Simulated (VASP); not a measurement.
Calculation: vdW-DF-cx, VASP's PBE PAW potentials (set 64) (plane waves; VASP).

VASP ran on this input.

**POSCAR**
```
AlB2
1
    1.5040573106    -2.6051032152    -0.0000000000
    1.5040573106     2.6051032152    -0.0000000000
    0.0000000000    -0.0000000000     3.2858137642
Al B
1 2
Direct
  0.0000000000   0.0000000000   0.0000000000
  0.3333330000   0.6666670000   0.5000000000
  0.6666670000   0.3333330000   0.5000000000
```

**INCAR**
```
SYSTEM = AlB2
PREC = Accurate; ENCUT = 520; LREAL = F
LASPH = T
EDIFF = 1E-7; NELM = 100; ALGO = Normal
ISMEAR = -5
GGA = CX; LUSE_VDW = T; AGGAC = 0.0
ISIF = 2
LWAVE = F; LCHARG = T; LORBIT = 11
NEDOS = 601
LEFG = T
```

File KPOINTS:
```
Automatic mesh
0
Gamma
13 13 10
0 0 0
```

POTCAR, in this order: Al B (PBE.64 set). Program: vasp_std.

Output of the run:

### OSZICAR
```
       N       E                     dE             d eps       ncg     rms          rms(c)
DAV:   1     0.739961450723E+01    0.73996E+01   -0.38615E+03  2152   0.865E+02
DAV:   2    -0.162129409646E+02   -0.23613E+02   -0.23045E+02  2904   0.122E+02
DAV:   3    -0.165014941316E+02   -0.28855E+00   -0.28363E+00  2816   0.160E+01
DAV:   4    -0.165021471473E+02   -0.65302E-03   -0.64273E-03  3064   0.637E-01
DAV:   5    -0.165021483093E+02   -0.11620E-05   -0.97786E-06  2816   0.152E-02    0.558E+00
DAV:   6    -0.152794330152E+02    0.12227E+01   -0.26623E+00  2280   0.933E+00    0.264E+00
DAV:   7    -0.151010668837E+02    0.17837E+00   -0.96115E-01  2648   0.569E+00    0.867E-01
DAV:   8    -0.151005347182E+02    0.53217E-03   -0.16733E-02  2216   0.140E+00    0.203E-01
DAV:   9    -0.151005096141E+02    0.25104E-04   -0.18627E-03  2832   0.275E-01    0.781E-02
DAV:  10    -0.151004875194E+02    0.22095E-04   -0.50782E-05  2656   0.629E-02    0.224E-02
DAV:  11    -0.151004852501E+02    0.22692E-05   -0.27733E-06  2864   0.177E-02    0.694E-03
DAV:  12    -0.151004845198E+02    0.73031E-06   -0.81388E-08  2248   0.216E-03    0.283E-03
DAV:  13    -0.151004844083E+02    0.11152E-06   -0.99235E-09  1504   0.107E-03    0.149E-04
DAV:  14    -0.151004844808E+02   -0.72470E-07   -0.13545E-09  1368   0.298E-04
   1 F= -.15100484E+02 E0= -.15100484E+02  d E =0.000000E+00
```

File OUTCAR:
```
------------------------ aborting loop because EDIFF is reached ----------------------------------------
  FORCE on cell =-STRESS in cart. coord.  units (eV):
  Direction    XX          YY          ZZ          XY          YZ          ZX
  --------------------------------------------------------------------------------------
  Total        0.0790870      0.0790870     -0.2803722      0.0000000     -0.0000000     -0.0000000
  in kB        4.9210018      4.9210001    -17.4454940      0.0000000     -0.0000000     -0.0000000
  external PRESSURE =      -2.5344974 kB  Pullay stress =       0.0000000 kB
  volume of cell :       25.75
      direct lattice vectors                 reciprocal lattice vectors
     1.504057311 -2.605103215  0.000000000     0.332434141 -0.191930975  0.000000000
     1.504057311  2.605103215  0.000000000     0.332434141  0.191930975  0.000000000
     0.000000000  0.000000000  3.285813764     0.000000000  0.000000000  0.304338612
 POSITION                                       TOTAL-FORCE (eV/Angst)
 -----------------------------------------------------------------------------------
      0.00000      0.00000      0.00000        -0.000000      0.000000      0.000000
      1.50406      0.86837      1.64291        -0.000000     -0.000000      0.000000
      1.50406     -0.86837      1.64291         0.000000      0.000000      0.000000
 -----------------------------------------------------------------------------------
    total drift:                                0.000000     -0.000000      0.000000
  FREE ENERGIE OF THE ION-ELECTRON SYSTEM (eV)
  ---------------------------------------------------
  free  energy   TOTEN  =       -15.1004844808 eV

  energy  without entropy=      -15.1004844808  energy(sigma->0) =      -15.10048448

 total charge

# of ion       s       p       d       tot
------------------------------------------
    1        0.355   0.348   0.000   0.703
    2        0.674   1.337   0.000   2.011
    3        0.674   1.337   0.000   2.011
--------------------------------------------------
tot          1.703   3.023   0.000   4.726

 Electric field gradients after diagonalization (V/A^2)
 (convention: |V_zz| > |V_xx| > |V_yy|)
----------------------------------------------------------------------
 ion       V_xx      V_yy      V_zz     asymmetry (V_yy - V_xx)/ V_zz
----------------------------------------------------------------------
   1      -0.220    -0.220     0.441       0.000
   2      -6.101    -6.101    12.203       0.000
   3      -6.101    -6.101    12.203       0.000
```
(Selected blocks of OUTCAR.)

File OUTCAR:
```
 val. band max:       10.0720513376   @ k =   0.2308   0.1538   0.3000

 cond. band min:       9.9142126185   @ k =   0.3077   0.2308   0.4000


 Fermi energy:        10.0981829257

 k-point     1 :       0.0000    0.0000    0.0000
  band No.  band energies     occupation
      1      -5.7156      2.00000
      2       4.7981      2.00000
      3       8.4311      2.00000
      4       8.4311      2.00000
      5       9.2889      2.15659
      6      13.4214      0.00000
      7      13.4214      0.00000
      8      16.9459      0.00000

 k-point     2 :       0.0769   -0.0000    0.0000
  band No.  band energies     occupation
      1      -5.6051      2.00000
      2       4.9111      2.00000
      3       7.7994      2.00000
      4       8.0987      2.00000
      5       9.3812      2.05069
      6      13.3387      0.00000
      7      13.9676      0.00000
      8      17.1309      0.00000

 k-point     3 :       0.1538    0.0000    0.0000
  band No.  band energies     occupation
      1      -5.2742      2.00000
      2       5.2486      2.00000
      3       6.3237      2.00000
      4       7.3917      2.00000
      5       9.6704      1.52195
      6      13.0258      0.00000
      7      15.3031      0.00000
      8      17.4791      0.00000

 k-point     4 :       0.2308   -0.0000    0.0000
  band No.  band energies     occupation
      1      -4.7253      2.00000
      2       4.5624      2.00000
      3       5.8058      2.00000
      4       6.6606      2.00000
      5      10.1418      0.16920
      6      12.6049      0.00000
      7      16.0361      0.00000
      8      17.0203      0.00000

 k-point     5 :       0.3077    0.0000    0.0000
  band No.  band energies     occupation
      1      -3.9620      2.00000
      2       2.7826      2.00000
      3       6.0562      2.00000
      4       6.5690      2.00000
      5      10.7456      0.00000
      6      12.2683      0.00000
      7      14.2386      0.00000
...
```

For a metal the tetrahedron method with Blöchl corrections gives inexact stress and forces.

The compound is AlB2 in the AlB2 type structure. It was relaxed first. The electron count is odd and the run is not spin-polarised, which forces a metal.
